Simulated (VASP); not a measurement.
Consider the following.

```xyz
4
Lattice="1.2527 -2.1697 0.0000 1.2527 2.1697 0.0000 0.0000 0.0000 6.8224" Properties=species:S:1:pos:R:3 pbc="T T T"
B      1.2527     0.7232     1.7056
B      1.2527    -0.7232     5.1168
N      1.2527    -0.7232     1.7056
N      1.2527     0.7232     5.1168
```

Level of theory: PBEsol GGA, VASP's PBE PAW potentials (set 64) (plane waves; VASP). Settings: 600 eV cut-off, 18×18×6 Γ-centred mesh, Gaussian smearing of 0.050 eV, potentials B N.

Without a dispersion term in the relaxation, distances and binding between the weakly bound layers, chains or molecules are unreliable, and so is what depends on them.

Each row applies one change to this cell, which was relaxed at other settings and keeps the small stress of the first row; at a fixed cut-off the stress holds a Pulay part, so it need not integrate to ΔE exactly. Stress is in GPa, positive when the cell is compressed; gaps are those on the k-mesh, and 0.00 means metallic.

```json
[
 {"change": "none", "ΔE (meV/atom)": "0.0", "σxx": "-0.10", "σyy": "-0.10", "σzz": "0.13", "largest shear component, with its sign (GPa)": "0.00", "gap (eV)": "4.18"},
 {"change": "isotropic strain of +0.5 %", "ΔE (meV/atom)": "1.2", "σxx": "-5.22", "σyy": "-5.22", "σzz": "0.03", "largest shear component, with its sign (GPa)": "0.00", "gap (eV)": "4.17"},
 {"change": "isotropic strain of -0.5 %", "ΔE (meV/atom)": "1.8", "σxx": "5.33", "σyy": "5.33", "σzz": "0.23", "largest shear component, with its sign (GPa)": "0.00", "gap (eV)": "4.20"},
 {"change": "isotropic strain of +1.0 %", "ΔE (meV/atom)": "5.4", "σxx": "-10.04", "σyy": "-10.04", "σzz": "-0.05", "largest shear component, with its sign (GPa)": "0.00", "gap (eV)": "4.15"},
 {"change": "isotropic strain of -1.0 %", "ΔE (meV/atom)": "(withheld)", "σxx": "(withheld)", "σyy": "(withheld)", "σzz": "(withheld)", "largest shear component, with its sign (GPa)": "(withheld)", "gap (eV)": "(withheld)"},
 {"change": "isotropic strain of +1.5 %", "ΔE (meV/atom)": "12.5", "σxx": "-14.59", "σyy": "-14.59", "σzz": "-0.13", "largest shear component, with its sign (GPa)": "0.00", "gap (eV)": "4.14"},
 {"change": "isotropic strain of -1.5 %", "ΔE (meV/atom)": "15.2", "σxx": "17.17", "σyy": "17.17", "σzz": "0.46", "largest shear component, with its sign (GPa)": "0.00", "gap (eV)": "4.23"},
 {"change": "isotropic strain of +2.0 %", "ΔE (meV/atom)": "22.3", "σxx": "-18.88", "σyy": "-18.88", "σzz": "-0.21", "largest shear component, with its sign (GPa)": "0.00", "gap (eV)": "4.12"},
 {"change": "isotropic strain of -2.0 %", "ΔE (meV/atom)": "27.1", "σxx": "23.61", "σyy": "23.61", "σzz": "0.59", "largest shear component, with its sign (GPa)": "0.00", "gap (eV)": "4.24"},
 {"change": "isotropic strain of +2.5 %", "ΔE (meV/atom)": "34.7", "σxx": "-22.91", "σyy": "-22.91", "σzz": "-0.27", "largest shear component, with its sign (GPa)": "0.00", "gap (eV)": "4.10"},
 {"change": "isotropic strain of -2.5 %", "ΔE (meV/atom)": "42.5", "σxx": "30.42", "σyy": "30.42", "σzz": "0.73", "largest shear component, with its sign (GPa)": "0.00", "gap (eV)": "4.25"},
 {"change": "isotropic strain of +3.0 %", "ΔE (meV/atom)": "(withheld)", "σxx": "(withheld)", "σyy": "(withheld)", "σzz": "(withheld)", "largest shear component, with its sign (GPa)": "(withheld)", "gap (eV)": "(withheld)"},
 {"change": "isotropic strain of -3.0 %", "ΔE (meV/atom)": "61.6", "σxx": "37.63", "σyy": "37.63", "σzz": "0.88", "largest shear component, with its sign (GPa)": "0.00", "gap (eV)": "4.27"}
]
```

**Question.** Fill in the missing entries.

**Answer.** 
- isotropic strain of -1.0 %, ΔE (meV/atom): 6.9
- isotropic strain of -1.0 %, σxx: 11.08
- isotropic strain of -1.0 %, σyy: 11.08
- isotropic strain of -1.0 %, σzz: 0.34
- isotropic strain of -1.0 %, largest shear component, with its sign (GPa): 0.00
- isotropic strain of -1.0 %, gap (eV): 4.21
- isotropic strain of +3.0 %, ΔE (meV/atom): 49.7
- isotropic strain of +3.0 %, σxx: -26.70
- isotropic strain of +3.0 %, σyy: -26.70
- isotropic strain of +3.0 %, σzz: -0.33
- isotropic strain of +3.0 %, largest shear component, with its sign (GPa): 0.00
- isotropic strain of +3.0 %, gap (eV): 4.09

Failed runs are left out, and for metals the shear rows, which the mesh's noise covers.

The compound is BN in the hex structure.
